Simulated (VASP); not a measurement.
# GdCd (Pm-3m) in VASP: relaxation of cell and atoms with r2SCAN

Aim: the relaxation of cell and atoms of GdCd with r2SCAN.

Everything below comes from runs of VASP 6.6.1. Logs are shortened: lines on timing, memory, paths and dates and some standing lists are left out, and cuts for length are marked.

## Step 1: The cell of the first run

The structure is cubic, space group Pm-3m (No. 221). Conventional cell: a = 3.760 Å, b = 3.760 Å, c = 3.760 Å, α = 90.00°, β = 90.00°, γ = 90.00°. Within 4.3 Å of Gd (site symmetry m-3m) lie 8 Cd at 3.26 Å and 6 Gd at 3.76 Å. Within 4.3 Å of Cd (site symmetry m-3m) lie 8 Gd at 3.26 Å and 6 Cd at 3.76 Å.

## Step 2: Relaxation of cell and atoms, r2SCAN, collinear spin, ferromagnetic start

Contents of POSCAR:

```
GdCd
1.0
    3.7600000000      0.0000000000      0.0000000000
    0.0000000000      3.7600000000      0.0000000000
    0.0000000000      0.0000000000      3.7600000000
Gd Cd
1 1
Direct
    0.0000000000      0.0000000000      0.0000000000
    0.5000000000      0.5000000000      0.5000000000
```

Contents of INCAR.step1:

```
SYSTEM = GdCd
PREC = Accurate
ENCUT = 600
ISMEAR = 1
SIGMA = 0.05
LREAL = .False.
LASPH = .True.
NELM = 150
ISPIN = 2
MAGMOM = 7 0
LMAXMIX = 6
GGA = PE
ALGO = Normal
EDIFF = 1E-4
LWAVE = .True.
LCHARG = .False.
```

Contents of INCAR.step2:

```
SYSTEM = GdCd
PREC = Accurate
ENCUT = 600
EDIFF = 1E-7
ISMEAR = 1
SIGMA = 0.05
LREAL = .False.
LASPH = .True.
NELM = 150
ALGO = Normal
ISIF = 3
LWAVE = .False.
LCHARG = .False.
ISPIN = 2
MAGMOM = 7 0
LORBIT = 11
LMAXMIX = 6
METAGGA = R2SCAN
LMIXTAU = .True.
IBRION = 2
NSW = 50
EDIFFG = -0.03
ISTART = 1
```

Contents of KPOINTS:

```
regular mesh
0
Gamma
  6 6 6
  0 0 0
```

Potentials or basis: VASP PAW PBE potentials, release 64 (Gd, Cd).

The run is started by

```sh
> cat potpaw_PBE.64/Gd/POTCAR potpaw_PBE.64/Cd/POTCAR > POTCAR
> cp INCAR.step1 INCAR
> mpirun -np 1 vasp_std > vasp.out
> cp INCAR.step2 INCAR
> mpirun -np 1 vasp_std > vasp.out
```

OUTCAR:

```text
SYSTEM = GdCd
   PREC = Accurate
   ENCUT = 600
   EDIFF = 1E-7
   ISMEAR = 1
   LREAL = .False.
   LASPH = .True.
   NELM = 150
   ISIF = 3
   ISPIN = 2
   LORBIT = 11
   METAGGA = R2SCAN
   IBRION = 2
   NSW = 50
   EDIFFG = -0.03
   ISTART = 1

 ion  position               nearest neighbor table
   1  0.000  0.000  0.000-   2 3.26   2 3.26   2 3.26   2 3.26   2 3.26   2 3.26   2 3.26   2 3.26

   2  0.500  0.500  0.500-   1 3.26   1 3.26   1 3.26   1 3.26   1 3.26   1 3.26   1 3.26   1 3.26

  LATTYP: Found a simple cubic cell.
 ALAT       =     3.7600000000

  Lattice vectors:

 A1 = (   3.7600000000,   0.0000000000,   0.0000000000)
 A2 = (   0.0000000000,   3.7600000000,   0.0000000000)
 A3 = (   0.0000000000,   0.0000000000,   3.7600000000)

Analysis of symmetry for initial positions (statically):
=====================================================================
 Subroutine PRICEL returns:
 Original cell was already a primitive cell.

 Routine SETGRP: Setting up the symmetry group for a
 simple cubic supercell.

 Subroutine GETGRP returns: Found 48 space group operations
 (whereof 48 operations were pure point group operations)
 out of a pool of 48 trial point group operations.

The static configuration has the point symmetry O_h .

Analysis of symmetry for dynamics (positions and initial velocities):
=====================================================================
 Subroutine PRICEL returns:
 Original cell was already a primitive cell.

 Routine SETGRP: Setting up the symmetry group for a
 simple cubic supercell.

 Subroutine GETGRP returns: Found 48 space group operations
 (whereof 48 operations were pure point group operations)
 out of a pool of 48 trial point group operations.

The dynamic configuration has the point symmetry O_h .

Analysis of structural, dynamic, and magnetic symmetry:
=====================================================================
 Subroutine PRICEL returns:
 Original cell was already a primitive cell.

 Routine SETGRP: Setting up the symmetry group for a
[... 172 lines left out ...]
 -----------------------------------------------------------------------------------
      0.00000      0.00000      0.00000         0.000000      0.000000      0.000000
      1.88000      1.88000      1.88000         0.000000      0.000000      0.000000
 -----------------------------------------------------------------------------------
    total drift:                                0.000000      0.000000     -0.000000

  FREE ENERGIE OF THE ION-ELECTRON SYSTEM (eV)
  ---------------------------------------------------
  free  energy   TOTEN  =       -61.9266394503 eV

  energy  without entropy=      -61.9266801657  energy(sigma->0) =      -61.92665302

--------------------------------------- Ionic step        2  -------------------------------------------

 number of electron      30.0000004 magnetization       7.7392682

 Free energy of the ion-electron system (eV)
  ---------------------------------------------------
  ext. energy  EPLUGINS =         0.00000000
  ---------------------------------------------------
  free energy    TOTEN  =       -61.92675093 eV

  energy without entropy =      -61.92691689  energy(sigma->0) =      -61.92680625

 E-fermi :   2.9446     XC(G=0): -11.3160

 val. band max:        2.8989872217   @ k =   0.5000   0.3333   0.1667
 cond. band min:       2.9545939260   @ k =   0.5000   0.1667   0.0000
 fundamental gap:      0.0556067044
 Fermi energy:         2.9445793242

 spin component 1

 k-point     1 :       0.0000    0.0000    0.0000
  band No.  band energies     occupation
      1     -44.3228      1.00000
      2     -20.8809      1.00000
      3     -20.8809      1.00000
      4     -20.8809      1.00000
      5      -6.1730      1.00000
      6      -6.1730      1.00000
[... 509 lines left out ...]
     22       7.8764      0.00000
     23       7.8764      0.00000
 Fermi energy:         2.9445793242

 spin component 2

 k-point     1 :       0.0000    0.0000    0.0000
  band No.  band energies     occupation
      1     -40.4178      1.00000
      2     -18.1077      1.00000
      3     -18.1077      1.00000
      4     -18.1077      1.00000
      5      -6.1341      1.00000
      6      -6.1341      1.00000
[... 509 lines left out ...]
     22       9.5730      0.00000
     23       9.5730      0.00000

------------------------ aborting loop because EDIFF is reached ----------------------------------------

  FORCE on cell =-STRESS in cart. coord.  units (eV):
  Direction    XX          YY          ZZ          XY          YZ          ZX
  --------------------------------------------------------------------------------------
  -------------------------------------------------------------------------------------
  Total        0.0291743      0.0291743      0.0291743      0.0000000     -0.0000000      0.0000000
  in kB        0.8836031      0.8836031      0.8836031      0.0000000     -0.0000000      0.0000000
  external PRESSURE =       0.8836031 kB  Pullay stress =       0.0000000 kB

 VOLUME and BASIS-vectors are now :
 -----------------------------------------------------------------------------
  energy-cutoff  :      600.00
  volume of cell :       52.90
      direct lattice vectors                 reciprocal lattice vectors
     3.753916594 -0.000000000  0.000000000     0.266388444  0.000000000  0.000000000
    -0.000000000  3.753916594  0.000000000     0.000000000  0.266388444  0.000000000
    -0.000000000 -0.000000000  3.753916594    -0.000000000 -0.000000000  0.266388444

 POSITION                                       TOTAL-FORCE (eV/Angst)
 -----------------------------------------------------------------------------------
      0.00000      0.00000      0.00000         0.000000      0.000000      0.000000
      1.87696      1.87696      1.87696        -0.000000     -0.000000      0.000000
 -----------------------------------------------------------------------------------
    total drift:                                0.000000      0.000000     -0.000000

  FREE ENERGIE OF THE ION-ELECTRON SYSTEM (eV)
  ---------------------------------------------------
  free  energy   TOTEN  =       -61.9267509340 eV

  energy  without entropy=      -61.9269168917  energy(sigma->0) =      -61.92680625

 reached required accuracy - stopping structural energy minimisation

 total charge

# of ion       s       p       d       f       tot
--------------------------------------------------
    1        2.049   5.620   0.566   6.946  15.181
    2        0.602   0.354   9.441   0.000  10.398
--------------------------------------------------
tot          2.651   5.974  10.008   6.946  25.578

 magnetization (x)

# of ion       s       p       d       f       tot
--------------------------------------------------
    1       -0.003  -0.115   0.249   6.882   7.013
    2       -0.033   0.017   0.017   0.000   0.001
--------------------------------------------------
tot         -0.036  -0.099   0.266   6.882   7.014
```

OUTCAR.step1:

```text
SYSTEM = GdCd
   PREC = Accurate
   ENCUT = 600
   ISMEAR = 1
   LREAL = .False.
   LASPH = .True.
[... 1275 lines left out ...]
      0.00000      0.00000      0.00000         0.000000      0.000000      0.000000
      1.88000      1.88000      1.88000         0.000000      0.000000      0.000000
 -----------------------------------------------------------------------------------
    total drift:                               -0.000000      0.000000     -0.000000

  FREE ENERGIE OF THE ION-ELECTRON SYSTEM (eV)
  ---------------------------------------------------
  free  energy   TOTEN  =       -13.1721459756 eV

  energy  without entropy=      -13.1715916188  energy(sigma->0) =      -13.17196119
```

OSZICAR.step1:

```text
N       E                     dE             d eps       ncg     rms          rms(c)
DAV:   1     0.205433423855E+03    0.20543E+03   -0.13242E+04  2648   0.739E+03
DAV:   2     0.156878287429E+02   -0.18975E+03   -0.16122E+03  2726   0.526E+02
DAV:   3    -0.876826711138E+01   -0.24456E+02   -0.23936E+02  2827   0.144E+02
[... 12 lines left out ...]
DAV:  16    -0.131720429064E+02    0.45718E-03   -0.22160E-03  3024   0.106E+00    0.145E+00
DAV:  17    -0.131724526169E+02   -0.40971E-03   -0.65784E-04  2519   0.667E-01    0.222E+00
DAV:  18    -0.131723136711E+02    0.13895E-03   -0.72599E-04  2219   0.565E-01    0.404E-01
DAV:  19    -0.131720941372E+02    0.21953E-03   -0.14334E-03  2392   0.106E+00    0.335E-01
DAV:  20    -0.131721459756E+02   -0.51838E-04   -0.29194E-04  2063   0.333E-01
   1 F= -.13172146E+02 E0= -.13171961E+02  d E =-.554357E-03  mag=     7.4657
```

It took 4.2 min on 1 thread of AMD EPYC 9R45 (Zen 5), shared host; peak memory 0.22 GiB.

Results:

```
Free energy                                           : -61.9268 eV
Relaxed volume                                        : 26.45 Å³/atom
Relaxed cell                                          : a = 3.754 Å, b = 3.754 Å, c = 3.754 Å, α = 90.00°, β = 90.00°, γ = 90.00°
Space group after relaxing (to 0.1 Å)                 : Pm-3m (No. 221)
Energy gained by relaxing                             : 0.1 meV/atom
Ionic steps                                           : 2
Pressure after relaxing                               : 0.1 GPa
Net moment                                            : 7.74 μB per cell
Site moments                                          : Gd +7.01; Cd +0.00 μB
Valence electrons inside the program's atomic spheres : Gd 15.18; Cd 10.40
```

Step by step:
| step | energy change (eV) | largest force (eV/Å) | pressure (GPa) | volume (Å³) |
| --- | --- | --- | --- | --- |
| 1 | 0.0000 | 0.0000 | -0.20 | 53.16 |
| 2 | -0.0001 | 0.0000 | 0.09 | 52.90 |

Final structure:
```
CELL_PARAMETERS angstrom
3.75392 0.00000 0.00000
0.00000 3.75392 0.00000
0.00000 0.00000 3.75392
ATOMIC_POSITIONS crystal
Gd 0.00000 0.00000 0.00000
Cd 0.50000 0.50000 0.50000
```

Levels at points of the mesh, in eV from the Fermi level:
Spin up:
| k point | band 15 | band 16 | band 17 | band 18 | band 19 | band 20 | band 21 | band 22 | band 23 |
| --- | --- | --- | --- | --- | --- | --- | --- | --- | --- |
| (0.00, 0.00, 0.00) | -5.75 | -5.75 | -5.71 | -0.49 | -0.49 | 4.02 | 4.02 | 4.02 | 4.91 |
| (0.50, 0.00, 0.00) | -5.71 | -5.70 | -3.99 | -3.84 | -0.31 | 1.22 | 1.22 | 3.99 | 5.03 |
| (0.50, 0.50, 0.00) | -5.71 | -5.71 | -3.79 | -0.38 | -0.38 | -0.31 | 2.68 | 2.68 | 4.99 |
| (0.50, 0.50, 0.50) | -5.71 | -5.71 | -2.01 | -2.01 | -2.01 | 0.30 | 4.93 | 4.93 | 4.93 |
Spin down:
```csv
k point,band 9,band 10,band 11,band 12,band 13,band 14
"(0.00, 0.00, 0.00)",-8.81,-6.68,1.23,1.23,1.39,1.39
"(0.50, 0.00, 0.00)",-8.77,-3.69,-2.81,1.34,1.43,1.46
"(0.50, 0.50, 0.00)",-8.57,-3.56,0.10,0.10,1.35,1.44
"(0.50, 0.50, 0.50)",-8.56,-1.50,-1.50,-1.50,-0.44,1.47
```

Caveat: the PAW data sets were made with another functional, which shifts forces and pressure a little; spin-orbit coupling is left out, which moves the levels of the heavy elements; semilocal functionals describe open f shells poorly, which spoils levels, moments and volumes. The state reached can hang on the start; a lower one may exist.
